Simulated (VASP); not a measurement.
Computed with LDA (Ceperley-Alder, Perdew-Zunger), VASP's LDA PAW potentials (set 64) (plane waves; VASP).

VASP ran on this input.

File POSCAR:
```
BAs
1
    0.0000000000     2.3868765838     2.3868765838
    2.3868765838     0.0000000000     2.3868765838
    2.3868765838     2.3868765838     0.0000000000
B As
1 1
Direct
  0.0000000000   0.0000000000   0.0000000000
  0.2500000000   0.2500000000   0.2500000000
```

**INCAR**
```
LASPH  =  .TRUE.   ! aspherical one-centre terms
NELM  =  100   ! most electronic steps
ENCUT  =  520
LMAXMIX  =  4
LWAVE  =  .FALSE.
ISMEAR  =  0   ! Gaussian
LEPSILON  =  .TRUE.
ALGO  =  Normal   ! blocked Davidson
PREC  =  Accurate
LCHARG  =  .FALSE.
SIGMA  =  0.01
LREAL  =  .FALSE.   ! projection in real space or not
SYSTEM  =  BAs
EDIFF  =  1E-8
```

File KPOINTS:
```
Automatic
0
gamma
  10 10 10
```

POTCAR, in this order: B As (LDA.64 set). Program: vasp_std.

The run wrote:

OUTCAR:
```


 HEAD OF MICROSCOPIC STATIC DIELECTRIC TENSOR (INDEPENDENT PARTICLE, excluding Hartree and local field effects)
 ------------------------------------------------------
          10.280701    -0.000000     0.000000
           0.000000    10.280701     0.000000
          -0.000000     0.000000    10.280701
 ------------------------------------------------------

 MACROSCOPIC STATIC DIELECTRIC TENSOR (including local field effects in DFT)
 ------------------------------------------------------
           9.841319    -0.000000     0.000000
          -0.000000     9.841319    -0.000000
           0.000000    -0.000000     9.841319
 ------------------------------------------------------

 PIEZOELECTRIC TENSOR (including local field effects)  for field in x, y, z        (e  Angst)
          XX          YY          ZZ          XY          YZ          ZX
  --------------------------------------------------------------------------------
  x    -0.00000    -0.00000    -0.00000     0.00000     0.15199     0.00000
  y     0.00000     0.00000     0.00000     0.00000     0.00000     0.15199
  z     0.00000     0.00000    -0.00000     0.15199     0.00000     0.00000

 PIEZOELECTRIC TENSOR (including local field effects)  for field in x, y, z        (C/m^2)
          XX          YY          ZZ          XY          YZ          ZX
  --------------------------------------------------------------------------------
  x    -0.00000    -0.00000    -0.00000     0.00000     0.08954     0.00000
  y     0.00000     0.00000     0.00000     0.00000     0.00000     0.08954
  z     0.00000     0.00000    -0.00000     0.08954     0.00000     0.00000

 BORN EFFECTIVE CHARGES (including local field effects) (in |e|, cummulative output)
 ---------------------------------------------------------------------------------
 ion    1
    1    -0.50218    -0.00000     0.00000
    2     0.00000    -0.50218     0.00000
    3     0.00000     0.00000    -0.50218
 ion    2
    1     0.50218     0.00000    -0.00000
    2    -0.00000     0.50218     0.00000
    3    -0.00000     0.00000     0.50218
```
(Selected blocks of OUTCAR.)

The compound is BAs in the zinc blende structure. This cell is one point of a volume scan, at 1.02 of the reference volume.
